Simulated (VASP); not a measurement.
Wanted: the native input for a VASP 6.6.1 run.

- Task: single point
- Functional: PBE
- Potentials or basis: VASP PAW PBE potentials, release 64 (Al, C, H)
- Cutoff: 520 eV
- k mesh: 3 × 2 × 1
- Occupations: fermi-dirac, width 0.15 eV
- Spin: no spin polarisation
- Dipole correction: no
- Further INCAR settings: LREAL = Auto; ALGO = Fast; EDIFF = 1e-06; NBANDS = 49

The structure of Al9HC lies in POSCAR:

```
Al9HC
1.0
    5.7275650000      0.0000000000      0.0000000000
    4.2956740000      7.4403250000      0.0000000000
    0.0000000000      0.0000000000     19.6765370000
Al C H
18 2 2
Direct
    0.1666684695      0.1111107378      0.0508219510
    0.6666715249      0.1111107378      0.0508219510
    0.1666708227      0.4444429511      0.0508219510
    0.6666738781      0.4444429511      0.0508219510
    0.1666731759      0.7777751644      0.0508219510
    0.6666762313      0.7777751644      0.0508219510
   -0.1660415315      0.2220870728      0.1704466594
    0.3329774764      0.2225843629      0.1714935916
   -0.1670437221      0.5553386445      0.1711429201
    0.3344898311      0.5551370404      0.1712953860
   -0.1655447305      0.8889799841      0.1712089887
    0.3322852531      0.8890606257      0.1709752077
    0.0009457040     -0.0003763276      0.2916214372
    0.4996488528     -0.0006451331      0.2909810807
   -0.0009964528      0.3338026229      0.2912860124
    0.5003736459      0.3340983089      0.2908286148
    0.0000416024      0.6667316280      0.2914232316
    0.5000092092      0.6664762628      0.2913368343
    0.8376994210      0.1823979463      0.4434418516
    1.0520955350      0.1659470520      0.4422577001
    0.6474636765      0.2002735096      0.4607416437
    1.2450451159      0.1464317755      0.4578142993
```

The cell was built by a generator and needn't be a form met in nature.

These files were run (other wordings do the same):

INCAR

```
SYSTEM = Al9HC
PREC = Accurate ; ENCUT = 520
EDIFF = 1E-6 ; ISMEAR = -1
SIGMA = 0.15 ; LREAL = Auto
LASPH = .True. ; NELM = 60
ALGO = Fast ; ISIF = 2
LWAVE = .False. ; LCHARG = .False.
GGA = PE ; NBANDS = 49
```

KPOINTS

```
Automatic mesh
0
Gamma
  3 2 1
  0 0 0
```

Potentials or basis: VASP PAW PBE potentials, release 64 (Al, C, H).

Run with:

```console
$ cat potpaw_PBE.64/Al/POTCAR potpaw_PBE.64/C/POTCAR potpaw_PBE.64/H/POTCAR > POTCAR
$ mpirun -np 1 vasp_std > vasp.out
```

It gave:

| Quantity | Value |
| --- | --- |
| Largest force | 5.943 eV/Å |
| Band gap on the k mesh | none (metal or under the smearing width) |

Caveat: the k mesh is coarse (spacing up to 0.42 Å⁻¹), so the values aren't converged; the standard files for N, O and F lose accuracy on very short bonds.

It took 4 min on 1 thread of Intel(R) Xeon(R) 6975P-C (Granite Rapids), on a shared host, peak memory 0.9 GiB.
